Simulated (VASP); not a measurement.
Output of a VASP run:

OSZICAR:
```
       N       E                     dE             d eps       ncg     rms          rms(c)
DAV:   1     0.115807653703E+03    0.11581E+03   -0.90976E+03  1200   0.122E+03
DAV:   2    -0.112764588295E+01   -0.11694E+03   -0.11388E+03  1515   0.208E+02
DAV:   3    -0.591941881476E+01   -0.47918E+01   -0.47589E+01  1508   0.459E+01
DAV:   4    -0.599046294631E+01   -0.71044E-01   -0.71036E-01  1704   0.582E+00
DAV:   5    -0.599088629702E+01   -0.42335E-03   -0.42335E-03  1494   0.409E-01    0.924E+00
DAV:   6    -0.580042294521E+01    0.19046E+00   -0.35299E+00  1235   0.172E+01    0.661E+00
DAV:   7    -0.559559953178E+01    0.20482E+00   -0.77033E-01  1228   0.895E+00    0.302E+00
DAV:   8    -0.559289680202E+01    0.27027E-02   -0.93227E-02  1368   0.217E+00    0.964E-01
DAV:   9    -0.558865154689E+01    0.42453E-02   -0.19072E-02  1417   0.139E+00    0.445E-01
DAV:  10    -0.558930916869E+01   -0.65762E-03   -0.23327E-03  1361   0.378E-01    0.730E-02
DAV:  11    -0.558926623580E+01    0.42933E-04   -0.29695E-04  1368   0.169E-01    0.520E-02
DAV:  12    -0.558926268601E+01    0.35498E-05   -0.33046E-05  1354   0.438E-02    0.424E-02
DAV:  13    -0.558926041923E+01    0.22668E-05   -0.80279E-06  1298   0.237E-02    0.598E-03
DAV:  14    -0.558925994202E+01    0.47722E-06   -0.14617E-06   677   0.122E-02
   1 F= -.55892599E+01 E0= -.55893305E+01  d E =-.558926E+01
```

**OUTCAR**
```
------------------------ aborting loop because EDIFF is reached ----------------------------------------
  FORCE on cell =-STRESS in cart. coord.  units (eV):
  Direction    XX          YY          ZZ          XY          YZ          ZX
  --------------------------------------------------------------------------------------
  Total       -0.0432261     -0.0432261      0.0561366      0.0000000      0.0000000      0.0000000
  in kB       -0.7755861     -0.7755859      1.0072335      0.0000000      0.0000000      0.0000000
  external PRESSURE =      -0.1813128 kB  Pullay stress =       0.0000000 kB
  volume of cell :       89.29
      direct lattice vectors                 reciprocal lattice vectors
     2.098329344 -3.634412612  0.000000000     0.238284806 -0.137573813  0.000000000
     2.098329344  3.634412612  0.000000000     0.238284806  0.137573813  0.000000000
     0.000000000  0.000000000  5.854489325     0.000000000  0.000000000  0.170809091
  FREE ENERGIE OF THE ION-ELECTRON SYSTEM (eV)
  ---------------------------------------------------
  free  energy   TOTEN  =        -5.5892599420 eV

  energy  without entropy=       -5.5894717439  energy(sigma->0) =       -5.58933054

 reached required accuracy - stopping structural energy minimisation
```
(Selected blocks of OUTCAR.)

**POSCAR**
```
PtTe2
1
    2.0983293442    -3.6344126123     0.0000000000
    2.0983293442     3.6344126123     0.0000000000
   -0.0000000000    -0.0000000000     5.8544893245
Te Pt
2 1
Direct
  0.3333330000   0.6666670000   0.2452295763
  0.6666670000   0.3333330000   0.7547704237
  0.0000000000   0.0000000000   0.0000000000
```

Q: Reconstruct the remaining input files.

A: This is not unique; one that fits is the input of the run itself, vdW-DF2, plane waves, VASP's PBE PAW potentials (set 64).

File KPOINTS:
```
kpoints
0
G
8 8 5
0 0 0
```

### INCAR
```
ISMEAR=1   ! Methfessel-Paxton
LWAVE=F
ALGO=Normal   ! blocked Davidson
LREAL=F
LASPH=T   ! aspherical one-centre terms
LMAXMIX=6
GGA=ML
ZAB_VDW=-1.8867
NSW=60
PREC=Accurate
LCHARG=F
EDIFFG=-0.02   ! ionic stop
NELM=100
LUSE_VDW=T
SYSTEM=PtTe2
AGGAC=0.0
SIGMA=0.1
ENCUT=520   ! plane-wave cut-off (eV)
ISIF=3
EDIFF=1E-6   ! SCF stop (eV)
IBRION=2   ! conjugate gradients
```

POTCAR, in this order: Te Pt (PBE.64 set). Program: vasp_std.

The compound is PtTe2 in the 1T layered structure. It was relaxed first, which changed the volume by +22 %. The start is the result of an earlier pass.
